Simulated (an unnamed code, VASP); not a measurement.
## Cross-check of AlN between VASP and the unnamed code

Wanted: the spread between two codes on one cell, functional and k mesh. The cell is taken from a series of runs on this material, whose earlier steps may have relaxed, scaled, displaced or heated it; both programs get it as it stands.

Program: the unnamed code. Level of theory: plane waves, with VASP 6.6.1 beside it; r2SCAN. Results are calculated unless marked as measured.

## Step 1: Starting point

It takes space group P6_3mc (No. 186, hexagonal). The conventional cell has a = 3.110 Å, b = 3.110 Å, c = 5.000 Å, α = 90.00°, β = 90.00°, γ = 120.00°. Nearest to Al lie 4 N at 1.88 to 1.90 Å. Nearest to N lie 4 Al at 1.88 to 1.90 Å. Farther neighbours and most contacts between anions are not listed.

## Step 2: VASP: relaxation of cell and atoms, r2SCAN, pair 1

The relaxed volume is the usual yardstick between codes: in a stiff, nearly cubic crystal its relative difference is about their pressure difference at one cell divided by the bulk modulus.

Lines of VASP's logs that name or quote its potential files are left out.

Contents of INCAR:

```
SYSTEM = AlN
PREC = Accurate
ENCUT = 660
EDIFF = 1E-07
NELM = 120
ISMEAR = -1
SIGMA = 0.02
LREAL = .FALSE.
ALGO = Normal
METAGGA = R2SCAN
LASPH = .TRUE.
NBANDS = 14
LORBIT = 11
LWAVE = .FALSE.
LCHARG = .FALSE.
ISIF = 3
IBRION = 2
NSW = 80
EDIFFG = -0.005
GGA_COMPAT = .FALSE.
NELMIN = 4
EFERMI = MIDGAP
LMIXTAU = .TRUE.
KPAR = 2
```

Contents of POSCAR:

```
AlN
1.0
    3.1100000000      0.0000000000      0.0000000000
   -1.5550000000      2.6933390100      0.0000000000
    0.0000000000      0.0000000000      5.0000000000
Al N
2 2
Direct
    0.3333333300      0.6666666700      0.0000000000
    0.6666666700      0.3333333300      0.5000000000
    0.3333333300      0.6666666700      0.3750000000
    0.6666666700      0.3333333300      0.8750000000
```

Contents of KPOINTS:

```
Automatic mesh
0
Gamma
11 11 6
0 0 0
```

PAW data sets: Al and N (PBE family, release 64).

Launch:

```console
$ mpirun -np 2 vasp_std
```

Numbers of over 12 decimals in the logs are rounded to 6 here.

Output:

```text
[banner, memory and clock lines left out]
running    2 mpi-ranks, on    1 nodes
 distrk:  each k-point on    1 cores,    2 groups
 distr:  one band on    1 cores,    1 groups

 POSCAR found type information on POSCAR AlN
 POSCAR found :  2 types and       4 ions
|                                                                             |
|               ----> ADVICE to this user running VASP <----                  |
|                                                                             |
|     You enforced a specific xc type in the INCAR file but a different       |
|     [... a line on the potential file left out ...]
|     I HOPE YOU KNOW WHAT YOU ARE DOING!                                     |
|                                                                             |

 LDA part: xc-table for (None), standard interpolation
 POSCAR, INCAR and KPOINTS ok, starting setup
 FFT: planning ... GRIDC
 FFT: planning ... GRID_SOFT
 FFT: planning ... GRID
 WAVECAR not read
 entering main loop
       N       E                     dE             d eps       ncg     rms          rms(c)
DAV:   1     0.480633864819E+02    0.48063E+02   -0.88475E+03  1792   0.128E+03
DAV:   2    -0.419978758856E+02   -0.90061E+02   -0.81567E+02  2460   0.253E+02
DAV:   3    -0.470542619012E+02   -0.50564E+01   -0.50265E+01  2446   0.645E+01
DAV:   4    -0.470975975935E+02   -0.43336E-01   -0.43328E-01  2032   0.665E+00
DAV:   5    -0.470981626649E+02   -0.56507E-03   -0.56503E-03  2466   0.768E-01    0.125E+01
DAV:   6    -0.389947642335E+02    0.81034E+01   -0.11631E+01  2224   0.268E+01    0.556E+00
DAV:   7    -0.379165564949E+02    0.10782E+01   -0.95248E-01  1984   0.894E+00    0.314E+00
DAV:   8    -0.401037065940E+02   -0.21872E+01   -0.11111E+00  2266   0.108E+01    0.224E+00
DAV:   9    -0.382305047932E+02    0.18732E+01   -0.78102E-01  1804   0.102E+01    0.527E-01
DAV:  10    -0.382051803443E+02    0.25324E-01   -0.75396E-02  2032   0.308E+00    0.525E-01
DAV:  11    -0.382960835936E+02   -0.90903E-01   -0.18342E-02  1972   0.129E+00    0.407E-01
DAV:  12    -0.383997851772E+02   -0.10370E+00   -0.23477E-02  1816   0.177E+00    0.263E-01
DAV:  13    -0.384370889659E+02   -0.37304E-01   -0.19366E-02  1846   0.133E+00    0.103E-01
DAV:  14    -0.384382109487E+02   -0.11220E-02   -0.17943E-03  2014   0.538E-01    0.922E-02
DAV:  15    -0.384400747258E+02   -0.18638E-02   -0.73719E-04  2260   0.367E-01    0.696E-02
DAV:  16    -0.384401786069E+02   -0.10388E-03   -0.97364E-05  2062   0.139E-01    0.328E-02
DAV:  17    -0.384401825379E+02   -0.39310E-05   -0.21446E-05  2146   0.524E-02    0.125E-02
DAV:  18    -0.384402019694E+02   -0.19431E-04   -0.46133E-06  2170   0.294E-02    0.971E-03
DAV:  19    -0.384401958204E+02    0.61490E-05   -0.28155E-06  2164   0.219E-02    0.561E-03
DAV:  20    -0.384402006640E+02   -0.48436E-05   -0.11542E-06  2026   0.141E-02    0.148E-03
DAV:  21    -0.384401988102E+02    0.18538E-05   -0.54645E-08  1532   0.328E-03    0.131E-03
DAV:  22    -0.384402007401E+02   -0.19299E-05   -0.79640E-08  1370   0.383E-03    0.369E-04
DAV:  23    -0.384402004397E+02    0.30044E-06   -0.70049E-09  1070   0.126E-03    0.340E-04
DAV:  24    -0.384402004464E+02   -0.67103E-08   -0.27454E-09  1064   0.567E-04
   1 F= -.38440200E+02 E0= -.38440200E+02  d E =-.384402E+02
[...]
2 F= -.38443127E+02 E0= -.38443127E+02  d E =-.292646E-02
[...]
3 F= -.38452117E+02 E0= -.38452117E+02  d E =-.119166E-01
[...]
4 F= -.38453994E+02 E0= -.38453994E+02  d E =-.187723E-02
[...]
5 F= -.38454261E+02 E0= -.38454261E+02  d E =-.214427E-02
[...]
6 F= -.38454285E+02 E0= -.38454285E+02  d E =-.238852E-04
 trial-energy change:   -0.000024  1 .order   -0.000006   -0.000171    0.000159
 step:   0.6023(harm=  0.5224)  dis= 0.00061  next Energy=   -38.454316 (dE=-0.548E-04)
 bond charge predicted
       N       E                     dE             d eps       ncg     rms          rms(c)
DAV:   1    -0.384543457405E+02   -0.60592E-04   -0.20114E-03  1792   0.379E-01    0.317E-02
DAV:   2    -0.384543216561E+02    0.24084E-04   -0.63760E-05  2266   0.700E-02    0.127E-02
DAV:   3    -0.384543097498E+02    0.11906E-04   -0.96659E-06  2062   0.266E-02    0.459E-03
DAV:   4    -0.384543212287E+02   -0.11479E-04   -0.16952E-06  2086   0.144E-02    0.185E-03
DAV:   5    -0.384543099706E+02    0.11258E-04   -0.81491E-07  1858   0.125E-02    0.488E-04
DAV:   6    -0.384543170946E+02   -0.71240E-05   -0.33507E-07  1828   0.723E-03    0.548E-04
DAV:   7    -0.384543149395E+02    0.21551E-05   -0.21137E-08   950   0.170E-03    0.231E-04
DAV:   8    -0.384543155550E+02   -0.61549E-06   -0.18331E-09   932   0.482E-04    0.998E-05
DAV:   9    -0.384543148812E+02    0.67377E-06   -0.10165E-09   926   0.452E-04    0.633E-05
DAV:  10    -0.384543148554E+02    0.25848E-07   -0.91913E-11   920   0.137E-04
   7 F= -.38454315E+02 E0= -.38454315E+02  d E =-.535427E-04
 curvature:  -0.28 expect dE=-0.112E-05 dE for cont linesearch -0.104E-05
 trial: gam= 0.00000 g(F)=  0.837E-06 g(S)=  0.315E-05 ort =-0.263E-04 (trialstep = 0.928E+00)
 search vector abs. value=  0.398E-05
 reached required accuracy - stopping structural energy minimisation
```

From OUTCAR (step 2):

```text
ion  position               nearest neighbor table
   1  0.333  0.667  0.000-   3 1.88   4 1.90   4 1.90   4 1.90   2 3.08   2 3.08   2 3.08   2 3.08
                             2 3.08   2 3.08
   2  0.667  0.333  0.500-   4 1.88   3 1.90   3 1.90   3 1.90   1 3.08   1 3.08   1 3.08   1 3.08
                             1 3.08   1 3.08
   3  0.333  0.667  0.375-   1 1.88   2 1.90   2 1.90   2 1.90
   4  0.667  0.333  0.875-   2 1.88   1 1.90   1 1.90   1 1.90

  LATTYP: Found a hexagonal cell.
 ALAT       =     3.1100000000
 C/A-ratio  =     1.6077170418

 Subroutine GETGRP returns: Found 12 space group operations
 (whereof  6 operations were pure point group operations)

The static configuration has the point symmetry C_3v.
 The point group associated with its full space group is C_6v.

 Found     64 irreducible k-points:

   k-points           NKPTS =     64   k-points in BZ     NKDIM =     64   number of bands    NBANDS=     14

   dimension x,y,z NGX =    28 NGY =   28 NGZ =   42
   dimension x,y,z NGXF=    56 NGYF=   56 NGZF=   84

   ENCUT  =  660.0 eV  48.51 Ry    6.96 a.u.   6.51  6.51 10.47*2*pi/ulx,y,z

   NELECT =      16.0000    total number of electrons

 k-points in reciprocal lattice and weights: Automatic mesh
   0.00000000  0.00000000  0.00000000       0.001
   0.09090909 -0.00000000  0.00000000       0.008
   0.18181818  0.00000000  0.00000000       0.008
   0.27272727  0.00000000  0.00000000       0.008
   0.36363636  0.00000000  0.00000000       0.008
   0.45454545  0.00000000  0.00000000       0.008
   0.09090909  0.09090909  0.00000000       0.008
   0.18181818  0.09090909  0.00000000       0.017
   0.27272727  0.09090909  0.00000000       0.017
[...]
0.27272727  0.27272727  0.50000000       0.008
   0.36363636  0.27272727  0.50000000       0.008

 average (electrostatic) potential at core
       1 -74.5000       2 -74.5000       3 -62.7124       4 -62.7124

 E-fermi :   8.4001

 k-point     1 :       0.0000    0.0000    0.0000
  band No.  band energies     occupation
    ...
      4       5.0466      2.00000
      5       5.0466      2.00000
      6       5.7078      2.00000
      7       5.7078      2.00000
      8       5.9337      2.00000
      9      10.8666      0.00000
     10      13.4851      0.00000
     11      17.5607      0.00000
     12      17.9867      0.00000
     13      17.9867      0.00000
    ...

 k-point     2 :       0.0909   -0.0000    0.0000
  band No.  band energies     occupation
    ...
      4       4.5634      2.00000
      5       4.9064      2.00000
      6       5.2366      2.00000
      7       5.6921      2.00000
      8       5.8871      2.00000
      9      11.3508      0.00000
     10      13.9227      0.00000
     11      17.0550      0.00000
     12      17.2791      0.00000
     13      18.3105      0.00000
    ...

 k-point     3 :       0.1818    0.0000    0.0000
  band No.  band energies     occupation
    ...
      4       3.4133      2.00000
      5       4.2472      2.00000
      6       4.5885      2.00000
      7       5.6096      2.00000
      8       5.7215      2.00000
      9      12.3143      0.00000
     10      14.6207      0.00000
     11      15.7105      0.00000
     12      16.5897      0.00000
     13      19.0643      0.00000
    ...

  Total       -0.0097748     -0.0097748     -0.0083538      0.0000000      0.0000000      0.0000000
  in kB       -0.3769142     -0.3769142     -0.3221209      0.0000000      0.0000000      0.0000000
  external PRESSURE =      -0.3586497 kB  Pullay stress =       0.0000000 kB

  energy-cutoff  :      660.00
  volume of cell :       41.55
      direct lattice vectors                 reciprocal lattice vectors
     3.105272167  0.000000000  0.000000000     0.322032964  0.185925818  0.000000000
    -1.552636083  2.689244586 -0.000000000     0.000000000  0.371851636 -0.000000000
    -0.000000000  0.000000000  4.975602616    -0.000000000  0.000000000  0.200980681

 POSITION                                       TOTAL-FORCE (eV/Angst)
 -----------------------------------------------------------------------------------
     -0.00000      1.79283      4.95911        -0.000000      0.000000      0.002083
      1.55264      0.89641      2.47131        -0.000000      0.000000      0.002083
     -0.00000      1.79283      1.88235         0.000000     -0.000000     -0.002083
      1.55264      0.89641      4.37015         0.000000     -0.000000     -0.002083
 -----------------------------------------------------------------------------------
    total drift:                               -0.000009      0.000005      0.021558

  FREE ENERGIE OF THE ION-ELECTRON SYSTEM (eV)
  ---------------------------------------------------
  free  energy   TOTEN  =       -38.4543148554 eV

  energy  without entropy=      -38.4543148554  energy(sigma->0) =      -38.45431486

 reached required accuracy - stopping structural energy minimisation

 total charge
# of ion       s       p       d       tot
------------------------------------------
    1        0.368   0.451   0.000   0.818
    2        0.368   0.451   0.000   0.818
    3        1.227   2.669   0.000   3.896
    4        1.227   2.669   0.000   3.896
--------------------------------------------------
tot          3.190   6.238   0.000   9.428

[... 3 further parts left out ...]
```

The run keeps the 12 symmetry operations of its start, so it cannot find a distortion of lower symmetry.

## Step 3: unnamed code: relaxation of cell and atoms, r2SCAN, pair 1

The unnamed code runs on its PAW soft_1 files.

The same cell, functional, mesh and smearing now go to the unnamed code.

Contents of input.yaml:

```yaml
crystal:
  lattice:
    - [3.11, 0.0, 0.0]
    - [-1.555, 2.69333901, 0.0]
    - [0.0, 0.0, 5.0]
  atoms:
    - { symbol: Al, position: [0.33333333, 0.66666667, 0.0] }
    - { symbol: Al, position: [0.66666667, 0.33333333, 0.5] }
    - { symbol: "N", position: [0.33333333, 0.66666667, 0.375] }
    - { symbol: "N", position: [0.66666667, 0.33333333, 0.875] }
kpoints:
  mp_grid: { grid: [11, 11, 6] }
scf:
  occupations: { method: fermi_dirac, width: 0.02 }
hamiltonian:
  xc: r2scan
  pseudopotentials: { kind: paw, paw: { folder: soft_1 } }
basis:
  ecutwfc: 600
output:
  forces: true
  stress: true
relax:
  f_tol: 0.005
  max_steps: 70
  cell: { stress_tol: 0.02, p_target: 0 }
```

Launch:

```console
$ dft run input.yaml --threads 4 --pin off --max-ram 10240MiB --backend cpu --events-out ev --progress --plain --runs-dir out
```

Output:

```text
Engine: dft, aarch64-unknown-linux-gnu
Pseudopotentials: kind: paw
Pseudopotential: Al, paw, valence charge 3, recommended cutoff 500 eV (meta_gga), soft_1/Al.paw
Pseudopotential: N, paw, valence charge 5, recommended cutoff 500 eV (meta_gga), soft_1/N.paw
Functional definition: r2SCAN
  parameter k0 = 0.174
  parameter k1 = 0.065
  parameter a1 = 4.9479
  exchange = r2scan_x(k0 = k0, k1 = k1, a1 = a1)
  correlation = r2scan_c
Crystal: 4 atoms, lattice volume = 41.881 Å³
Basis set: ecut = 600 eV, 1387 PW (Γ), exchange–correlation on 100×100×160 points (64 copies of the dense FFT grid, shifted against one another)
Bands: 12, of which v1, the nominal top of the filled ones, is band 8 counted from 1 (7 counted from 0)
Symmetry: 12 space group operations
Space group: P63mc (ITA 186), of the structure as read, at distance tolerance 3.5e-5 Å
k-points: 64 of 726 (time reversal used)
Non-local potential: Al, projectors of the file, l = 0: 2, l = 1: 2, l = 2: 1
Non-local potential: N, projectors of the file, l = 0: 2, l = 1: 2, l = 2: 1
PAW form: soft (Blöchl's): semilocal exchange-correlation on the pseudo side does not see the compensation charge
PAW frozen core: Al, regenerated for the run's functional (the file was generated under x = pbe(κ = 0.804, μ = 0.219515), c = pbe(β = 0.066725))
PAW frozen core: N, regenerated for the run's functional (the file was generated under x = pbe(κ = 0.804, μ = 0.219515), c = pbe(β = 0.066725))
PAW one-centre angular grid: Al, 302 points (default); XC on 160 Gauss nodes
PAW one-centre angular grid: N, 302 points (default); XC on 160 Gauss nodes
Initial density: superposition of atomic densities (chi_scale 0.1, normalization cell, long waves kept (reshape's long-wave potential 0.00 eV rms))
Initial wavefunctions: pseudopotential atomic-orbital guess
Functional: x = r2scan, c = r2scan; τ floored in thin density (d = 2e-4 eV/Å³)
SCF iter   1: F=—  HF=-1859.007374 eV  |F-HF|=—  |Δ(HF+E_count)|=         —  Δρ=1.34e-1  dr2=9.31e0  dr2_τ=1.08e0  ethr=3.10e-3  ⟨swp⟩=6.1  Hψ=5010  notcnv=0
preconditioner: auto → none  [insulator: Δε(μ)=5.740 eV  Ē_g=15.148 eV  σ=0.020 eV  W_gap=1.00  n_scr=2 (ndim 8)  ℏωp=23.0 eV  f_vac=0.000  D(μ)=0.00/eV (n_scr^D=0)  ε∞_Penn≈3.3]
SCF iter   2: F=—  HF=-1857.007818 eV  |F-HF|=—  |Δ(HF+E_count)|=    2.00e0  Δρ=6.47e-2  dr2=8.69e-1  dr2_τ=4.04e-1  ethr=3.10e-3  ⟨swp⟩=3.5  Hψ=2533  notcnv=0
SCF iter   3: F=—  HF=-1856.954484 eV  |F-HF|=—  |Δ(HF+E_count)|=   5.33e-2  Δρ=2.38e-2  dr2=1.27e-1  dr2_τ=7.29e-3  ethr=3.10e-3  ⟨swp⟩=2.6  Hψ=1842  notcnv=0
SCF iter   4: F=—  HF=-1856.962396 eV  |F-HF|=—  |Δ(HF+E_count)|=   7.91e-3  Δρ=1.56e-3  dr2=9.00e-4  dr2_τ=4.88e-5  ethr=7.95e-4  ⟨swp⟩=2.9  Hψ=1513  notcnv=0
SCF iter   5: F=—  HF=-1856.962298 eV  |F-HF|=—  |Δ(HF+E_count)|=   9.76e-5  Δρ=3.85e-4  dr2=6.45e-5  dr2_τ=1.82e-6  ethr=5.62e-6  ⟨swp⟩=2.7  Hψ=1357  notcnv=0
SCF iter   6: F=—  HF=-1856.962284 eV  |F-HF|=—  |Δ(HF+E_count)|=   1.49e-5  Δρ=1.53e-5  dr2=4.93e-8  dr2_τ=1.17e-8  ethr=6.25e-10  ⟨swp⟩=3.7  Hψ=3357  notcnv=0
SCF iter   7: F=-1856.962284 eV  HF=-1856.962284 eV  |F-HF|=3.55e-9  |Δ(HF+E_count)|=   7.66e-8  Δρ=3.36e-6  dr2=2.02e-9  dr2_τ=3.54e-10  ethr=3.08e-10  ⟨swp⟩=2.0  Hψ=2688  notcnv=0
SCF 1 converged in 7 iterations: F = -1856.962284 eV  dr2 = 2.02e-9
  greatest PAW one-centre occupation: 0.797 electrons in one spin orbital (limit 2), on the N atom at site 3 (counted from 0), in its partial waves of l = 0
relax step   1: F+E_penalty+E_count = -1856.96228361 eV  Δ(F+E_penalty+E_count) = +0.000e0 eV  max|allowed force component| = 4.193e-1 eV/Å  Δτ_max = 0.0000 Å  P = -1.168 GPa  Ω = 41.881 Å³  (7 SCF iters, dr2 threshold 1.00e-7 eV, accepted)
[...]
relax step   2: F+E_penalty+E_count = -1856.96930345 eV  Δ(F+E_penalty+E_count) = -7.020e-3 eV  max|allowed force component| = 2.991e-1 eV/Å  Δτ_max = 0.0056 Å  P = -0.596 GPa  Ω = 41.747 Å³  energy of the carried Pulay correction = +3.508e-5 eV  (5 SCF iters, dr2 threshold 4.00e-7 eV, accepted)
[...]
relax step   3: F+E_penalty+E_count = -1856.97520713 eV  Δ(F+E_penalty+E_count) = -5.904e-3 eV  max|allowed force component| = 4.033e-2 eV/Å  Δτ_max = 0.0102 Å  P = -0.173 GPa  Ω = 41.650 Å³  energy of the carried Pulay correction = +6.061e-5 eV  (5 SCF iters, dr2 threshold 4.00e-7 eV, accepted)
[...]
relax step   4: F+E_penalty+E_count = -1856.97602759 eV  Δ(F+E_penalty+E_count) = -8.205e-4 eV  max|allowed force component| = 1.998e-3 eV/Å  Δτ_max = 0.0009 Å  P = -0.078 GPa  Ω = 41.619 Å³  energy of the carried Pulay correction = +6.873e-5 eV  (4 SCF iters, dr2 threshold 4.00e-7 eV, accepted)
[...]
relax step   5: F+E_penalty+E_count = -1856.97603659 eV  Δ(F+E_penalty+E_count) = -8.994e-6 eV  max|allowed force component| = 2.214e-6 eV/Å  Δτ_max = 0.0002 Å  P = +0.000 GPa  Ω = 41.604 Å³  energy of the carried Pulay correction = +7.266e-5 eV  (4 SCF iters, dr2 threshold 2.19e-8 eV, accepted)
[...]
relax step   6: F+E_penalty+E_count = -1856.97596912 eV  Δ(F+E_penalty+E_count) = +6.747e-5 eV  max|allowed force component| = 9.190e-7 eV/Å  Δτ_max = 0.0000 Å  P = -0.000 GPa  Ω = 41.604 Å³  stress off target by 1.47e-3 GPa  SCF on the basis re-selected at this cell (its energy is not comparable with the rows above)  (4 SCF iters)
basis re-selected at this cell: Δ(F+E_penalty+E_count) = +6.747e-5 eV, ΔP = -0.001 GPa vs the last step (what re-selecting the basis moved, of the pressure what is left beyond the Pulay correction that the steps carried, after the strain that the cell walked since its last selection, with what the two solves' SCF thresholds leave and, on support functions, any second-order correction that the steps lacked; it is no m [...]
SCF converged after 4 iterations
Free energy (F): -1856.975969 eV
Harris-Foulkes:  -1856.975969 eV  (|F-HF|=7.50e-12)
Internal energy: -1856.975969 eV  (E = F + TS)
E sigma→0 (E₀):  -1856.975969 eV
Fermi energy:    9.364955 eV
--- Per-component energies (eV) ---
  E_band       = 23.047159
  E_kinetic    = 315.814747
  E_local      = -421.551344  (includes V_loc(G=0)·N_el)
  E_nonlocal   = 87.075495
  E_hartree    = 157.117465
  E_xc         = -192.693463
  E_vxc        = -235.919442  (∫ρ·V_xc dr)
  E_paw        = -1209.944400  (= ΣΔE_a)
  E_vpaw       = -49.194664  (= ΣTr[D̂ρ^β])
  E_aug_tail   = 0.000031  (compensation charges beyond the density's cutoff)
  E_vtau       = 12.587397  (kinetic-family band-sum trace: ∫τ·v_τ [+ j·A + Jᵃ·Aᵃ] dr)
  E_ewald      = -592.615155
  E_core_change = -0.179346  (= ΣΔE_core)
  E_smearing   = -0.000000  (= −TS)
  E_closure    = -0.000000  (closes the sum)
  Σ components = -1856.975969   (vs F -1856.975969, Δ=0.00e0)
--- Forces (eV/Å), atoms counted from 1 ---
  atom   1  Al    -0.00000000    -0.00000000    -0.00001068
  atom   2  Al     0.00000000     0.00000000    -0.00001068
  atom   3  N      0.00000000     0.00000000    -0.00000884
  atom   4  N     -0.00000000    -0.00000000    -0.00000884
  max |Σ_I F_I| component: 3.90e-5 eV/Å
--- Stress (GPa, compression-positive) ---
        0.000016       0.000000      -0.000000
       -0.000000       0.000016       0.000000
       -0.000000       0.000000      -0.001468
  P = ⅓ Tr σ = -0.0005 GPa (-0.005 kbar)
--- Relaxed structure (5 steps of the walk, 5 accepted, 1 SCFs on fresh bases) ---
  F+E_penalty+E_count = -1856.97596912 eV   max|allowed force component| = 9.190e-7 eV/Å   (the final SCF, on the basis selected at the relaxed cell)
  cell:  # Å, volume = 41.6040 Å³
    - [3.106491, 0, -9.505772765756746e-19]
    - [-1.553246, 2.690300, 4.752886382878353e-19]
    - [-1.5282592858989456e-18, 0, 4.978111]
  atoms:
    - { symbol: Al, position: [0.333333, 0.666667, -0.00331232] }
    - { symbol: Al, position: [0.666667, 0.333333, 0.496688] }
    - { symbol: N, position: [0.333333, 0.666667, 0.378312] }
    - { symbol: N, position: [0.666667, 0.333333, 0.878312] }
```

Together with a second run for the bands and any earlier pass of the relaxation (not shown), it took 17 s on 4 threads of Arm Neoverse V1, shared host.

## Step 4: Differences

Known differences besides the potentials themselves: VASP keeps PBE cores, the unnamed code makes them for the functional; the cutoff is 600 eV in the unnamed code and 660 eV in VASP; the unnamed code adds a Pulay correction to the stress that steers its cell, VASP none. Total energies have different zeros and are not compared.

The two programs side by side:

| quantity | unnamed code | VASP | difference |
| --- | --- | --- | --- |
| volume (Å³) | 41.60 | 41.55 | +0.13 % |
| edge a after relaxation, in the typed setting (Å) | 3.107 | 3.105 | +0.04 % |
| edge c after relaxation, in the typed setting (Å) | 4.978 | 4.976 | +0.05 % |

[end of part 1 of 2]

[Lines on the potential files, build, host, timing and source positions are cut from VASP's logs without a mark.]

[Logs are printed without paths, hosts, clocks, repeated set-up lines and the standing remarks that a program may print on its own settings, such as how far it seeks lower states.]

[Hosts, paths, dates, database ids (printed as entryN), source tags and the programs' standing remarks are cut or masked in the printed files.]

[VASP runs that did not converge can be left out without a line of their own.]
